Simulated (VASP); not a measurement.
Data:

```
ZrO2
1.0
    3.60244     0.00000     0.00000
    0.00000     3.60244     0.00000
    0.00000     0.00000     5.22256
Zr O
2 4
Direct
  0.00000   0.00000   0.00000
  0.50000   0.50000   0.50000
  0.00000   0.50000   0.30201
  0.00000   0.50000   0.80201
  0.50000   0.00000   0.19799
  0.50000   0.00000   0.69799
```

These are r2SCAN meta-GGA, VASP's PBE PAW potentials (set 64) (plane waves; VASP 6.6.1) values and carry that method's errors. Numerical set-up: 520 eV cut-off, 7×7×5 Γ-centred mesh, tetrahedra with Blöchl corrections, potentials Zr_sv O.

The path is coarsely sampled, so an indirect gap can come out somewhat too large.

Task: Tabulate the total density of states (states/eV per cell) against energy (eV; zero at the valence-band maximum or, without a gap, the Fermi level).

Result: 
```csv
E (eV),DOS (states/eV)
-9.90,0.00
-9.67,0.00
-9.44,0.00
-9.22,0.00
-8.99,0.00
-8.76,0.00
-8.53,0.00
-8.31,0.00
-8.08,0.00
-7.85,0.00
-7.62,0.00
-7.40,0.00
-7.17,0.00
-6.94,0.00
-6.71,0.00
-6.49,0.00
-6.26,0.00
-6.03,0.00
-5.80,0.00
-5.58,0.00
-5.35,0.00
-5.12,0.04
-4.89,0.65
-4.67,1.36
-4.44,3.34
-4.21,7.31
-3.99,7.10
-3.76,3.01
-3.53,6.43
-3.30,4.89
-3.08,3.86
-2.85,4.96
-2.62,4.37
-2.39,3.52
-2.17,2.38
-1.94,3.35
-1.71,6.76
-1.48,5.48
-1.26,4.52
-1.03,7.71
-0.80,5.07
-0.57,5.89
-0.35,7.91
-0.12,4.30
0.11,0.00
0.34,0.00
0.56,0.00
0.79,0.00
1.02,0.00
1.25,0.00
1.47,0.00
1.70,0.00
1.93,0.00
2.16,0.00
2.38,0.00
2.61,0.00
2.84,0.00
3.06,0.00
3.29,0.00
3.52,0.00
3.75,0.00
3.97,0.00
4.20,0.00
4.43,0.00
4.66,0.04
4.88,0.37
5.11,4.81
5.34,9.66
5.57,8.91
5.79,11.0
6.02,1.22
```
The run held only 28 bands for 48 electrons, so higher conduction states are missing: the fall at the top of the table is where the computed bands end, and it can't show whether a gap follows there.

Within 2 eV below the valence-band maximum the largest weight inside VASP's projection spheres is O p.

The structure comes from a computed database's ZrO2 entry (P4_2/nmc); how it stands against other phases isn't given here. It was relaxed first.
